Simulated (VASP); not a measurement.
OSZICAR of a VASP run on CsI (CsCl type):

OSZICAR:
```
       N       E                     dE             d eps       ncg     rms          rms(c)
DAV:   1     0.193493038709E+02    0.19349E+02   -0.47776E+03  1440   0.308E+02
DAV:   2    -0.518875749850E+02   -0.71237E+02   -0.65831E+02  1772   0.773E+01
DAV:   3    -0.562568812987E+02   -0.43693E+01   -0.43239E+01  1840   0.191E+01
DAV:   4    -0.562959285977E+02   -0.39047E-01   -0.39038E-01  1728   0.194E+00
DAV:   5    -0.562964217642E+02   -0.49317E-03   -0.49316E-03  1752   0.208E-01    0.208E+00
DAV:   6    -0.537782666287E+02    0.25182E+01   -0.22077E-01  1508   0.182E+00    0.184E+00
DAV:   7    -0.525682145363E+02    0.12101E+01   -0.18097E-01  1564   0.159E+00    0.749E-01
DAV:   8    -0.530865510890E+02   -0.51834E+00   -0.19294E-01  1468   0.180E+00    0.392E-01
DAV:   9    -0.529836572407E+02    0.10289E+00   -0.10088E-01  1456   0.135E+00    0.261E-01
DAV:  10    -0.530136309633E+02   -0.29974E-01   -0.13350E-01  1444   0.158E+00    0.378E-01
DAV:  11    -0.530383025997E+02   -0.24672E-01   -0.16738E-02  1528   0.531E-01    0.984E-02
DAV:  12    -0.531079469361E+02   -0.69644E-01   -0.25614E-02  1468   0.734E-01    0.111E-01
DAV:  13    -0.531169670679E+02   -0.90201E-02   -0.19670E-03  1616   0.191E-01    0.677E-02
DAV:  14    -0.531219704760E+02   -0.50034E-02   -0.11799E-03  1544   0.162E-01    0.302E-02
DAV:  15    -0.531224225587E+02   -0.45208E-03   -0.34838E-04  1576   0.807E-02    0.225E-02
DAV:  16    -0.531224442062E+02   -0.21647E-04   -0.16570E-05  1600   0.172E-02    0.340E-03
DAV:  17    -0.531224699880E+02   -0.25782E-04   -0.15344E-05  1544   0.175E-02    0.389E-03
DAV:  18    -0.531224696922E+02    0.29586E-06   -0.22617E-07  1780   0.208E-03    0.331E-03
DAV:  19    -0.531224695346E+02    0.15761E-06   -0.13986E-07  1664   0.158E-03    0.215E-03
DAV:  20    -0.531224693531E+02    0.18151E-06   -0.61976E-07  1560   0.371E-03    0.148E-03
DAV:  21    -0.531224696746E+02   -0.32152E-06   -0.10198E-07  1668   0.869E-04    0.222E-03
DAV:  22    -0.531224696810E+02   -0.63677E-08   -0.10692E-09   932   0.133E-04
   1 F= -.53122470E+02 E0= -.53122470E+02  d E =-.192798E-17
 imaginary and real dielectric function
```

Problem. Which electronic solver shows in the log?

Solution. It is blocked Davidson (ALGO = Normal, or the opening steps of other solvers). The INCAR had ALGO = Normal.

Problem. Can the final energy be trusted as converged?

Solution. The run converged. It stopped with EDIFF = 1E-7, NELM = 100 (r2SCAN meta-GGA, plane waves, VASP's PBE PAW potentials (set 64)).

The compound is CsI in the CsCl type structure. It was relaxed first.
